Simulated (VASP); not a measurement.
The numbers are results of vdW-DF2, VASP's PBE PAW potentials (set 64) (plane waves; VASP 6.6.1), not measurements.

The input files of a VASP run:

### KPOINTS
```
Automatic mesh
0
Gamma
6 6 4
0 0 0
```

**INCAR**
```
SYSTEM = Mg3Sb2
PREC = Accurate
ENCUT = 520
EDIFF = 1E-7
NELM = 100
ALGO = Normal
LREAL = .FALSE.
LASPH = .TRUE.
ISMEAR = -5
GGA = ML
ZAB_VDW = -1.8867
LUSE_VDW = .TRUE.
AGGAC = 0.0
LMAXMIX = 4
LWAVE = .FALSE.
LCHARG = .TRUE.
LORBIT = 11
NEDOS = 601
ISIF = 2
LEFG = .TRUE.
```

File POSCAR:
```
Mg3Sb2
1
    2.3367718139    -4.0474076778     0.0000000000
    2.3367718139     4.0474076778     0.0000000000
    0.0000000000     0.0000000000     7.5047623586
Mg Sb
3 2
Direct
  0.0000000000   0.0000000000   0.0000000000
  0.3333330000   0.6666670000   0.6311496480
  0.6666670000   0.3333330000   0.3688503520
  0.3333330000   0.6666670000   0.2316527614
  0.6666670000   0.3333330000   0.7683472386
```

POTCAR, in this order: Mg Sb (PBE.64 set). Program: vasp_std.

The resulting files:

File OSZICAR:
```
       N       E                     dE             d eps       ncg     rms          rms(c)
DAV:   1     0.607501496934E+02    0.60750E+02   -0.51701E+03   576   0.100E+03
DAV:   2    -0.106205218140E+01   -0.61812E+02   -0.57316E+02   728   0.134E+02
DAV:   3    -0.530856645817E+01   -0.42465E+01   -0.41389E+01   760   0.382E+01
DAV:   4    -0.539890587220E+01   -0.90339E-01   -0.90238E-01   692   0.580E+00
DAV:   5    -0.540020875973E+01   -0.13029E-02   -0.13028E-02   724   0.893E-01    0.471E+00
DAV:   6    -0.469607432960E+01    0.70413E+00   -0.13174E+00   644   0.561E+00    0.262E+00
DAV:   7    -0.464135951066E+01    0.54715E-01   -0.61841E-01   676   0.428E+00    0.109E+00
DAV:   8    -0.465916377987E+01   -0.17804E-01   -0.52439E-02   620   0.193E+00    0.115E-01
DAV:   9    -0.465923955228E+01   -0.75772E-04   -0.63834E-04   720   0.217E-01    0.503E-02
DAV:  10    -0.465963181929E+01   -0.39227E-03   -0.87544E-04   624   0.293E-01    0.116E-02
DAV:  11    -0.465964950098E+01   -0.17682E-04   -0.58021E-05   684   0.656E-02    0.490E-03
DAV:  12    -0.465965692066E+01   -0.74197E-05   -0.12871E-05   652   0.390E-02    0.244E-03
DAV:  13    -0.465965776058E+01   -0.83992E-06   -0.22242E-06   660   0.165E-02    0.110E-03
DAV:  14    -0.465965754947E+01    0.21111E-06   -0.22876E-07   632   0.436E-03    0.730E-04
DAV:  15    -0.465965768133E+01   -0.13186E-06   -0.32184E-08   392   0.155E-03    0.120E-04
DAV:  16    -0.465965770604E+01   -0.24711E-07   -0.10748E-08   388   0.102E-03
   1 F= -.46596577E+01 E0= -.46596577E+01  d E =0.000000E+00
```

### OUTCAR
```
------------------------ aborting loop because EDIFF is reached ----------------------------------------
  FORCE on cell =-STRESS in cart. coord.  units (eV):
  Direction    XX          YY          ZZ          XY          YZ          ZX
  --------------------------------------------------------------------------------------
  Total       -0.0223183     -0.0223183      0.0015582     -0.0000000      0.0000000      0.0000000
  in kB       -0.2518907     -0.2518907      0.0175863     -0.0000000      0.0000000      0.0000000
  external PRESSURE =      -0.1620650 kB  Pullay stress =       0.0000000 kB
  volume of cell :      141.96
      direct lattice vectors                 reciprocal lattice vectors
     2.336771814 -4.047407678  0.000000000     0.213970400 -0.123535863  0.000000000
     2.336771814  4.047407678  0.000000000     0.213970400  0.123535863  0.000000000
     0.000000000  0.000000000  7.504762359     0.000000000  0.000000000  0.133248723
 POSITION                                       TOTAL-FORCE (eV/Angst)
 -----------------------------------------------------------------------------------
      0.00000      0.00000      0.00000        -0.000000      0.000000      0.000000
      2.33677      1.34914      4.73663        -0.000000      0.000000     -0.012124
      2.33677     -1.34914      2.76813        -0.000000      0.000000      0.012124
      2.33677      1.34914      1.73850         0.000000     -0.000000     -0.001229
      2.33677     -1.34914      5.76626         0.000000      0.000000      0.001229
 -----------------------------------------------------------------------------------
    total drift:                               -0.000000     -0.000000      0.000000
  FREE ENERGIE OF THE ION-ELECTRON SYSTEM (eV)
  ---------------------------------------------------
  free  energy   TOTEN  =        -4.6596577060 eV

  energy  without entropy=       -4.6596577060  energy(sigma->0) =       -4.65965771

 total charge

# of ion       s       p       d       tot
------------------------------------------
    1        0.171   0.088   0.015   0.275
    2        0.195   0.126   0.021   0.341
    3        0.195   0.126   0.021   0.341
    4        1.151   1.416   0.010   2.576
    5        1.151   1.416   0.010   2.576
--------------------------------------------------
tot          2.862   3.171   0.076   6.110

 Electric field gradients after diagonalization (V/A^2)
 (convention: |V_zz| > |V_xx| > |V_yy|)
----------------------------------------------------------------------
 ion       V_xx      V_yy      V_zz     asymmetry (V_yy - V_xx)/ V_zz
----------------------------------------------------------------------
   1      -0.566    -0.566     1.132       0.000
   2      -1.032    -1.032     2.064       0.000
   3      -1.032    -1.032     2.064       0.000
   4     -24.531   -24.531    49.061       0.000
   5     -24.531   -24.531    49.061       0.000
```
(Selected blocks of OUTCAR.)

The compound is Mg3Sb2 in the a-la2o3 structure. It was relaxed first, which changed the volume by +9 %.
